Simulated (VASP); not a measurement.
A VASP calculation is set up with these files.

### POSCAR
```
PdIn
1
    3.3150000000     0.0000000000     0.0000000000
    0.0000000000     3.3150000000     0.0000000000
    0.0000000000     0.0000000000     3.3150000000
In Pd
1 1
Direct
  0.5000000000   0.5000000000   0.5000000000
  0.0000000000   0.0000000000   0.0000000000
```

INCAR:
```
SYSTEM = PdIn
PREC = Accurate
ENCUT = 180
EDIFF = 1E-6
NELM = 100
ALGO = Normal
LREAL = .FALSE.
LASPH = .TRUE.
ISMEAR = 1
SIGMA = 0.1
GGA = PE
LMAXMIX = 4
LWAVE = .FALSE.
LCHARG = .FALSE.
ISIF = 3
IBRION = 2
NSW = 40
EDIFFG = -0.01
```

**KPOINTS**
```
Automatic mesh
0
Gamma
8 8 8
0 0 0
```

POTCAR, in this order: In_d Pd (PBE.64 set). Program: vasp_std.

Output

**standard output**
```
 POSCAR found type information on POSCAR InPd
 POSCAR found :  2 types and       2 ions
 Reading from existing POTCAR
 Reading from existing POTCAR
 LDA part: xc-table for (Slater+PW92), standard interpolation
 POSCAR, INCAR and KPOINTS ok, starting setup
 WAVECAR not read
 entering main loop
       N       E                     dE             d eps       ncg     rms          rms(c)
DAV:   1     0.755337858986E+02    0.75534E+02   -0.66346E+03  1216   0.771E+02
DAV:   2    -0.660132190623E+01   -0.82135E+02   -0.80551E+02  1127   0.222E+02
DAV:   3    -0.844841439664E+01   -0.18471E+01   -0.18436E+01  1323   0.370E+01
DAV:   4    -0.846661448282E+01   -0.18200E-01   -0.18198E-01  1232   0.343E+00
DAV:   5    -0.846702666582E+01   -0.41218E-03   -0.41218E-03  1351   0.496E-01    0.961E+00
DAV:   6    -0.803238878489E+01    0.43464E+00   -0.17420E+00  1078   0.130E+01    0.280E+00
DAV:   7    -0.796684192160E+01    0.65547E-01   -0.16611E-01  1243   0.528E+00    0.190E+00
DAV:   8    -0.795334121872E+01    0.13501E-01   -0.40982E-02  1274   0.206E+00    0.459E-01
DAV:   9    -0.795208898836E+01    0.12522E-02   -0.27129E-03  1267   0.647E-01    0.562E-02
DAV:  10    -0.795207161294E+01    0.17375E-04   -0.74979E-05  1292   0.809E-02    0.274E-02
DAV:  11    -0.795207405059E+01   -0.24377E-05   -0.33866E-06  1196   0.141E-02    0.340E-03
DAV:  12    -0.795207445734E+01   -0.40675E-06   -0.81114E-08   616   0.224E-03
   1 F= -.79520745E+01 E0= -.79514977E+01  d E =-.795207E+01
 curvature:   0.00 expect dE= 0.000E+00 dE for cont linesearch  0.000E+00
 trial: gam= 0.00000 g(F)=  0.000E+00 g(S)=  0.374E+02 ort = 0.000E+00 (trialstep = 0.100E+01)
 search vector abs. value=  0.374E+02
 bond charge predicted

 -----------------------------------------------------------------------------
|                                                                             |
|     EEEEEEE  RRRRRR   RRRRRR   OOOOOOO  RRRRRR      ###     ###     ###     |
|     E        R     R  R     R  O     O  R     R     ###     ###     ###     |
|     E        R     R  R     R  O     O  R     R     ###     ###     ###     |
|     EEEEE    RRRRRR   RRRRRR   O     O  RRRRRR       #       #       #      |
|     E        R   R    R   R    O     O  R   R                               |
|     E        R    R   R    R   O     O  R    R      ###     ###     ###     |
|     EEEEEEE  R     R  R     R  OOOOOOO  R     R     ###     ###     ###     |
|                                                                             |
|     Orbital orthonormalization failed in the inversion of matrix            |
|     LAPACK: Routine ZPOTRF failed! kpoint: 1 spin: 1                        |
|                                                                             |
|     Possible solutions for this issue are:                                  |
|     - Please check whether the atoms are too close to each other.           |
|     - Decreasing POTIM might help during relaxations or MDs.                |
|     - Deleting CHGCAR or WAVECAR if incompatible with the structure.        |
|     - Try calculating without symmetrizing (ISYM = 0 or ISYM = -1).         |
|                                                                             |
|       ---->  I REFUSE TO CONTINUE WITH THIS SICK JOB ... BYE!!! <----       |
|                                                                             |
 -----------------------------------------------------------------------------
```

Task: Read input and log: which fault does this run have?
(A) ENCUT is too low for a cell relaxation, so Pulay stress biases the volume
(B) the lattice vectors carry noise near SYMPREC
(C) a hybrid functional was run with ALGO = VeryFast
(D) the mesh has unequal divisions along equivalent axes and breaks the lattice's symmetry

Result: A, ENCUT is too low for a cell relaxation, so Pulay stress biases the volume. VASP stops with an error: Orbital orthonormalization failed in the inversion of matrix LAPACK: Routine ZPOTRF failed! kpoint: 1 spin: 1 Possible solutions for this issue are: - Please check whether the atoms are too close to each other. - Decreasing POTIM might help during relaxations or MDs. - Deleting CHGCAR or WAVECAR if incompatible with the structure. - Try calculating without symmetrizing (ISYM = 0 or ISYM = -1). ----> I REFUSE TO CONTINUE WITH THIS SICK JOB ... BYE!!! <----

To mend it, set ENCUT = 400.

The mended run (PBE GGA, plane waves, VASP's PBE PAW potentials (set 64)) converges, and its OSZICAR ends with
```
   3 F= -.87451229E+01 E0= -.87442550E+01  d E =-.161570E-02
```

The compound is PdIn in the CsCl type structure. The failed run stops before the cell is relaxed; the mended run relaxes it, to a = 3.303 Å. The electron count is odd and the run is not spin-polarised, which forces a metal.
